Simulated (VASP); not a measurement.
Method: PBE GGA, VASP's PBE PAW potentials (set 64) (plane waves; VASP 6.6.1).

Input for VASP

### KPOINTS
```
Regular mesh
0
Gamma
7 5 1
0 0 0
```

### INCAR
```
SYSTEM = LiF(110) slab
PREC = Normal
ENCUT = 450
EDIFF = 1E-5
NELM = 100
ALGO = Normal
LREAL = .FALSE.
LASPH = .TRUE.
ISMEAR = 0
SIGMA = 0.05
GGA = PE
LWAVE = .TRUE.
LCHARG = .FALSE.
NELMIN = 4
LDIPOL = .TRUE.
IDIPOL = 3
DIPOL = 0.5 0.5 0.5
IBRION = 2
ISIF = 2
NSW = 50
EDIFFG = -0.03
```

POSCAR:
```
LiF(110) slab
1
    2.8687572104    -0.0000000000    -0.0000000000
   -0.0000000000     4.0570358214     0.0000000000
    0.0000000000     0.0000000000    26.5756594567
Li F
8 8
Direct
  0.0000000000   0.0000000000   0.3110930000
  0.5000000000   0.5000000000   0.3650660000
  0.0000000000   0.0000000000   0.4190400000
  0.5000000000   0.5000000000   0.4730130000
  0.0000000000   0.0000000000   0.5269870000
  0.5000000000   0.5000000000   0.5809600000
  0.0000000000   0.0000000000   0.6349340000
  0.5000000000   0.5000000000   0.6889070000
  0.5000000000   0.0000000000   0.3650660000
  0.0000000000   0.5000000000   0.3110930000
  0.5000000000   0.0000000000   0.4730130000
  0.0000000000   0.5000000000   0.4190400000
  0.5000000000   0.0000000000   0.5809600000
  0.0000000000   0.5000000000   0.5269870000
  0.5000000000   0.0000000000   0.6889070000
  0.0000000000   0.5000000000   0.6349340000
```

POTCAR, in this order: Li_sv F (PBE.64 set). Program: vasp_std.

The resulting files:

OSZICAR:
```
...
DAV:  12    -0.760441963460E+02   -0.22181E-04   -0.28974E-06   800   0.759E-03    0.181E-03
DAV:  13    -0.760442020101E+02   -0.56641E-05   -0.16071E-06   800   0.669E-03
   2 F= -.76044202E+02 E0= -.76044202E+02  d E =-.609411E-01
       N       E                     dE             d eps       ncg     rms          rms(c)
DAV:   1    -0.756624521025E+02    0.38174E+00   -0.12869E+02  1176   0.585E+01    0.168E+00
DAV:   2    -0.760870004454E+02   -0.42455E+00   -0.46130E+00  1437   0.744E+00    0.743E-01
DAV:   3    -0.761159946644E+02   -0.28994E-01   -0.37245E-01  1815   0.210E+00    0.541E-01
DAV:   4    -0.761134672518E+02    0.25274E-02   -0.21736E-02  1616   0.658E-01    0.400E-01
DAV:   5    -0.761092342839E+02    0.42330E-02   -0.34100E-03  1719   0.442E-01    0.224E-01
DAV:   6    -0.761071448423E+02    0.20894E-02   -0.85698E-03  1480   0.717E-01    0.889E-02
DAV:   7    -0.761074454685E+02   -0.30063E-03   -0.47271E-03  1624   0.294E-01    0.710E-02
DAV:   8    -0.761074077664E+02    0.37702E-04   -0.39841E-04  1592   0.107E-01    0.459E-02
DAV:   9    -0.761076092705E+02   -0.20150E-03   -0.91519E-04  1551   0.252E-01    0.694E-02
DAV:  10    -0.761076517660E+02   -0.42496E-04   -0.30830E-04  1408   0.106E-01    0.445E-02
DAV:  11    -0.761077198437E+02   -0.68078E-04   -0.66796E-05  1597   0.317E-02    0.311E-02
DAV:  12    -0.761079000635E+02   -0.18022E-03   -0.19401E-04  1331   0.836E-02    0.433E-02
DAV:  13    -0.761079121121E+02   -0.12049E-04   -0.34611E-05  1191   0.337E-02    0.290E-02
DAV:  14    -0.761079257558E+02   -0.13644E-04   -0.68601E-06   894   0.163E-02    0.168E-02
DAV:  15    -0.761079701330E+02   -0.44377E-04   -0.24441E-05   919   0.385E-02    0.727E-03
DAV:  16    -0.761079774304E+02   -0.72973E-05   -0.11586E-05   881   0.181E-02
   3 F= -.76107977E+02 E0= -.76107977E+02  d E =-.124717E+00
       N       E                     dE             d eps       ncg     rms          rms(c)
DAV:   1    -0.761050387777E+02    0.29314E-02   -0.34691E+00  1176   0.950E+00    0.193E-01
DAV:   2    -0.761100348518E+02   -0.49961E-02   -0.54403E-02  1316   0.107E+00    0.891E-02
DAV:   3    -0.761100976645E+02   -0.62813E-04   -0.24670E-03  1904   0.231E-01    0.464E-02
DAV:   4    -0.761100539598E+02    0.43705E-04   -0.24851E-04  1438   0.123E-01    0.183E-02
DAV:   5    -0.761100231165E+02    0.30843E-04   -0.10834E-04  1432   0.767E-02    0.767E-03
DAV:   6    -0.761100160250E+02    0.70915E-05   -0.36152E-05  1182   0.405E-02
   4 F= -.76110016E+02 E0= -.76110016E+02  d E =-.126755E+00
       N       E                     dE             d eps       ncg     rms          rms(c)
DAV:   1    -0.761097466018E+02    0.27651E-03   -0.16660E+01  1176   0.202E+01    0.431E-01
DAV:   2    -0.761361468425E+02   -0.26400E-01   -0.28858E-01  1286   0.226E+00    0.164E-01
DAV:   3    -0.761385587449E+02   -0.24119E-02   -0.31535E-02  2007   0.560E-01    0.123E-01
DAV:   4    -0.761381892019E+02    0.36954E-03   -0.55564E-04  1568   0.150E-01    0.735E-02
DAV:   5    -0.761376528275E+02    0.53637E-03   -0.85773E-04  1568   0.251E-01    0.215E-02
DAV:   6    -0.761376149100E+02    0.37917E-04   -0.34900E-04  1408   0.105E-01    0.180E-02
DAV:   7    -0.761375758931E+02    0.39017E-04   -0.39336E-05  1280   0.528E-02    0.962E-03
DAV:   8    -0.761375454805E+02    0.30413E-04   -0.79856E-05  1280   0.108E-01    0.743E-03
DAV:   9    -0.761375641043E+02   -0.18624E-04   -0.65921E-05  1231   0.423E-02    0.614E-03
DAV:  10    -0.761375785227E+02   -0.14418E-04   -0.64950E-06   821   0.126E-02    0.368E-03
DAV:  11    -0.761375962768E+02   -0.17754E-04   -0.34557E-06   763   0.953E-03    0.229E-03
DAV:  12    -0.761376028708E+02   -0.65940E-05   -0.15067E-06   806   0.690E-03
   5 F= -.76137603E+02 E0= -.76137603E+02  d E =-.275868E-01
       N       E                     dE             d eps       ncg     rms          rms(c)
DAV:   1    -0.761217002709E+02    0.15896E-01   -0.14434E+01  1176   0.190E+01    0.390E-01
DAV:   2    -0.761443905581E+02   -0.22690E-01   -0.24586E-01  1300   0.213E+00    0.152E-01
DAV:   3    -0.761463196368E+02   -0.19291E-02   -0.24696E-02  2000   0.505E-01    0.112E-01
DAV:   4    -0.761460949415E+02    0.22470E-03   -0.46184E-04  1558   0.144E-01    0.650E-02
DAV:   5    -0.761456640083E+02    0.43093E-03   -0.64638E-04  1496   0.238E-01    0.187E-02
DAV:   6    -0.761456351192E+02    0.28889E-04   -0.30850E-04  1440   0.103E-01    0.167E-02
DAV:   7    -0.761456091916E+02    0.25928E-04   -0.33500E-05  1224   0.404E-02    0.992E-03
DAV:   8    -0.761455759250E+02    0.33267E-04   -0.47464E-05  1232   0.959E-02    0.523E-03
DAV:   9    -0.761455858277E+02   -0.99027E-05   -0.47221E-05  1166   0.467E-02
   6 F= -.76145586E+02 E0= -.76145586E+02  d E =-.355698E-01
       N       E                     dE             d eps       ncg     rms          rms(c)
DAV:   1    -0.761455615104E+02    0.14415E-04   -0.39478E-02  1182   0.100E+00    0.196E-02
DAV:   2    -0.761456217133E+02   -0.60203E-04   -0.57190E-04  1317   0.111E-01    0.818E-03
DAV:   3    -0.761456293707E+02   -0.76573E-05   -0.20620E-05   997   0.224E-02    0.422E-03
DAV:   4    -0.761456374729E+02   -0.81023E-05   -0.40250E-06   781   0.134E-02
   7 F= -.76145637E+02 E0= -.76145637E+02  d E =-.356214E-01
       N       E                     dE             d eps       ncg     rms          rms(c)
DAV:   1    -0.761456144813E+02    0.14889E-04   -0.18662E+00  1176   0.773E+00    0.125E-01
DAV:   2    -0.761483185379E+02   -0.27041E-02   -0.29116E-02  1341   0.879E-01    0.614E-02
DAV:   3    -0.761483749496E+02   -0.56412E-04   -0.15881E-03  1927   0.188E-01    0.376E-02
DAV:   4    -0.761482734553E+02    0.10149E-03   -0.14052E-04  1327   0.130E-01    0.157E-02
DAV:   5    -0.761482307444E+02    0.42711E-04   -0.13177E-04  1303   0.114E-01    0.746E-03
DAV:   6    -0.761482276971E+02    0.30473E-05   -0.62577E-05  1214   0.475E-02
   8 F= -.76148228E+02 E0= -.76148228E+02  d E =-.259022E-02
       N       E                     dE             d eps       ncg     rms          rms(c)
DAV:   1    -0.761468662309E+02    0.13645E-02   -0.13993E+00  1176   0.668E+00    0.108E-01
DAV:   2    -0.761488648640E+02   -0.19986E-02   -0.21777E-02  1357   0.761E-01    0.522E-02
DAV:   3    -0.761488902444E+02   -0.25380E-04   -0.11825E-03  1936   0.166E-01    0.321E-02
DAV:   4    -0.761487983300E+02    0.91914E-04   -0.10692E-04  1304   0.121E-01    0.140E-02
DAV:   5    -0.761487546864E+02    0.43644E-04   -0.11804E-04  1320   0.112E-01    0.702E-03
DAV:   6    -0.761487506536E+02    0.40328E-05   -0.65652E-05  1270   0.510E-02
   9 F= -.76148751E+02 E0= -.76148751E+02  d E =-.311318E-02
       N       E                     dE             d eps       ncg     rms          rms(c)
DAV:   1    -0.761482224714E+02    0.53221E-03   -0.10480E+00  1176   0.530E+00    0.935E-02
DAV:   2    -0.761497823165E+02   -0.15598E-02   -0.16335E-02  1333   0.619E-01    0.412E-02
DAV:   3    -0.761498991479E+02   -0.11683E-03   -0.11337E-03  1952   0.132E-01    0.201E-02
DAV:   4    -0.761499183126E+02   -0.19165E-04   -0.28944E-05  1047   0.348E-02    0.866E-03
DAV:   5    -0.761499250227E+02   -0.67100E-05   -0.64562E-06   796   0.202E-02
  10 F= -.76149925E+02 E0= -.76149925E+02  d E =-.117437E-02
       N       E                     dE             d eps       ncg     rms          rms(c)
DAV:   1    -0.761491010063E+02    0.81731E-03   -0.71319E-01  1176   0.437E+00    0.767E-02
DAV:   2    -0.761501566023E+02   -0.10556E-02   -0.11088E-02  1349   0.512E-01    0.340E-02
DAV:   3    -0.761502321900E+02   -0.75588E-04   -0.73936E-04  1999   0.109E-01    0.161E-02
DAV:   4    -0.761502460580E+02   -0.13868E-04   -0.19265E-05  1012   0.306E-02    0.684E-03
DAV:   5    -0.761502515715E+02   -0.55135E-05   -0.58682E-06   838   0.229E-02
  11 F= -.76150252E+02 E0= -.76150252E+02  d E =-.150092E-02
```

**OUTCAR**
```
------------------------ aborting loop because EDIFF is reached ----------------------------------------
  FORCE on cell =-STRESS in cart. coord.  units (eV):
  Direction    XX          YY          ZZ          XY          YZ          ZX
  --------------------------------------------------------------------------------------
  Total       -0.1307419     -6.4431428     -3.1735425      0.0000000      0.0000000      0.0000000
  in kB       -0.6772338    -33.3750292    -16.4387280      0.0000000      0.0000000      0.0000000
  external PRESSURE =     -16.8303304 kB  Pullay stress =       0.0000000 kB
  volume of cell :      309.30
      direct lattice vectors                 reciprocal lattice vectors
     2.868757210  0.000000000  0.000000000     0.348583002  0.000000000  0.000000000
     0.000000000  4.057035821  0.000000000     0.000000000  0.246485376  0.000000000
     0.000000000  0.000000000 26.575659457     0.000000000  0.000000000  0.037628417
 POSITION                                       TOTAL-FORCE (eV/Angst)
 -----------------------------------------------------------------------------------
      0.00000      0.00000      8.41391         0.000000      0.000000     -0.005050
      1.43438      2.02852      9.57417         0.000000      0.000000     -0.004257
      0.00000      0.00000     11.16517         0.000000      0.000000     -0.005627
      1.43438      2.02852     12.53880         0.000000      0.000000     -0.001247
      0.00000      0.00000     14.03686         0.000000      0.000000      0.001247
      1.43438      2.02852     15.41049         0.000000      0.000000      0.005627
      0.00000      0.00000     17.00149         0.000000      0.000000      0.004257
      1.43438      2.02852     18.16175         0.000000      0.000000      0.005050
      1.43438      0.00000      9.64790         0.000000      0.000000      0.009532
      0.00000      2.02852      8.28084         0.000000      0.000000     -0.006740
      1.43438      0.00000     12.56260         0.000000      0.000000      0.003104
      0.00000      2.02852     11.12779         0.000000      0.000000      0.019504
      1.43438      0.00000     15.44787         0.000000      0.000000     -0.019504
      0.00000      2.02852     14.01306         0.000000      0.000000     -0.003104
      1.43438      0.00000     18.29481         0.000000      0.000000      0.006740
      0.00000      2.02852     16.92776         0.000000      0.000000     -0.009532
 -----------------------------------------------------------------------------------
    total drift:                                0.000000      0.000000      0.000000
  FREE ENERGIE OF THE ION-ELECTRON SYSTEM (eV)
  ---------------------------------------------------
  free  energy   TOTEN  =       -76.1502515715 eV

  energy  without entropy=      -76.1502515715  energy(sigma->0) =      -76.15025157

 reached required accuracy - stopping structural energy minimisation
```
(Selected blocks of OUTCAR.)

File CONTCAR:
```
LiF(110) slab
   1.00000000000000
     2.8687572104000001    0.0000000000000000    0.0000000000000000
     0.0000000000000000    4.0570358214000004    0.0000000000000000
     0.0000000000000000    0.0000000000000000   26.5756594566999986
  Li              F
     8     8
Direct
     0.0000000000000000    0.0000000000000000    0.3166020951518371
     0.5000000000000000    0.5000000000000000    0.3602608064366151
     0.0000000000000000    0.0000000000000000    0.4201277759935225
     0.5000000000000000    0.5000000000000000    0.4718152366037999
     0.0000000000000000    0.0000000000000000    0.5281847633962001
     0.5000000000000000    0.5000000000000000    0.5798722240064775
     0.0000000000000000    0.0000000000000000    0.6397391935633848
     0.5000000000000000    0.5000000000000000    0.6833979048481629
     0.5000000000000000    0.0000000000000000    0.3630350698012554
     0.0000000000000000    0.5000000000000000    0.3115950863950352
     0.5000000000000000    0.0000000000000000    0.4727106773947269
     0.0000000000000000    0.5000000000000000    0.4187211105767332
     0.5000000000000000    0.0000000000000000    0.5812788894232668
     0.0000000000000000    0.5000000000000000    0.5272893226052735
     0.5000000000000000    0.0000000000000000    0.6884049136049648
     0.0000000000000000    0.5000000000000000    0.6369649301987446
```

File OUTCAR:
```
 val. band max:       -4.2721678671   @ k =   0.0000   0.0000   0.0000

 cond. band min:       1.8666644992   @ k =   0.0000   0.0000   0.0000


 Fermi energy:        -4.0267362551

 k-point     1 :       0.0000    0.0000    0.0000
  band No.  band energies     occupation
      1     -46.5633      2.00000
      2     -46.5633      2.00000
      3     -46.0634      2.00000
      4     -46.0604      2.00000
      5     -45.9350      2.00000
      6     -45.9083      2.00000
      7     -45.6032      2.00000
      8     -45.6032      2.00000
      9     -24.9563      2.00000
     10     -24.9391      2.00000
     11     -24.7551      2.00000
     12     -24.4758      2.00000
     13     -24.2400      2.00000
     14     -24.2089      2.00000
     15     -23.5543      2.00000
     16     -23.5541      2.00000
     17      -7.7877      2.00000
     18      -7.5248      2.00000
     19      -7.0987      2.00000
     20      -6.8529      2.00000
     21      -6.6528      2.00000
     22      -6.5732      2.00000
     23      -6.4316      2.00000
     24      -6.2127      2.00000
     25      -6.0692      2.00000
     26      -5.9859      2.00000
     27      -5.9356      2.00000
     28      -5.7065      2.00000
     29      -5.6793      2.00000
     30      -5.4945      2.00000
     31      -5.2969      2.00000
     32      -5.2813      2.00000
     33      -5.0584      2.00000
     34      -4.9891      2.00000
     35      -4.9818      2.00000
     36      -4.9650      2.00000
     37      -4.9491      2.00000
     38      -4.8919      2.00000
     39      -4.2722      2.00000
     40      -4.2722      2.00000
     41       1.8667      0.00000
     42       1.8780      0.00000
     43       2.9796      0.00000
     44       3.7046      0.00000
     45       4.1524      0.00000
     46       4.6761      0.00000
     47       4.9461      0.00000
     48       5.8235      0.00000
     49       6.0382      0.00000

 k-point     2 :       0.1429    0.0000    0.0000
...
```

At this cut-off the stress carries a Pulay error, which pulls relaxed volumes low.

The cell is a thin slab with vacuum, built from LiF (rock salt): (110) face.
